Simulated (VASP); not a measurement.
Calculation: PBEsol GGA, VASP's PBE PAW potentials (set 64) (plane waves; VASP 6.6.1).

VASP ran on this input.

**KPOINTS**
```
Automatic mesh
0
Gamma
7 7 7
0 0 0
```

**POSCAR**
```
FeBiO3
1.0
  3.7930470000   0.0000000000   0.0000000000
  0.0000000000   3.7930470000   0.0000000000
  0.0000000000   0.0000000000   3.7930470000
Bi Fe O
1 1 3
Cartesian
  0.0000000000   0.0000000000   0.0000000000
  1.8965235000   1.8965235000   1.8965235000
  0.0000000000   1.8965235000   1.8965235000
  1.8965235000   1.8965235000   0.0000000000
  1.8965235000   0.0000000000   1.8965235000
```

**INCAR**
```
# general
SYSTEM   =  FeBiO3
PREC     =  Accurate
ENCUT    =  520
LREAL    =  .FALSE.
LASPH    =  .TRUE.   # aspherical one-centre terms

# electronic loop
EDIFF    =  1E-6   # SCF stop (eV)
NELM     =  100   # most electronic steps
ALGO     =  Normal
LMAXMIX  =  4   # l cut-off of mixed one-centre charges

# smearing
ISMEAR   =  1
SIGMA    =  0.1

# functional
GGA      =  PS

# spin
ISPIN    =  2   # spin-polarised
MAGMOM   =  0.0 4.0 0.0 0.0 0.0

# ions
IBRION   =  2   # conjugate gradients
NSW      =  60   # most ionic steps
ISIF     =  3   # ions, shape and volume
EDIFFG   =  -0.02

# output
LWAVE    =  .FALSE.
LCHARG   =  .FALSE.
LORBIT   =  10
```

POTCAR, in this order: Bi_d Fe O (PBE.64 set). Program: vasp_std.

Question: What will the output report for the number of irreducible k-points (NKPTS), number of bands (NBANDS), largest plane-wave count, number of space-group operations, FFT grid (NGX, NGY, NGZ)?

Answer: 
```
Item                                           Value
--------------------------------------  ------------
number of irreducible k-points (NKPTS)            20
number of bands (NBANDS)                          26
largest plane-wave count                        1480
number of space-group operations                  48
FFT grid (NGX, NGY, NGZ)                28 × 28 × 28
```

The structure was generated: FeBiO3 was put into the cubic-perovskite type (Pm-3m), which need not be its known phase. This run relaxes it. Symmetry was kept, so distortions that lower it aren't found. The start is the result of an earlier pass.
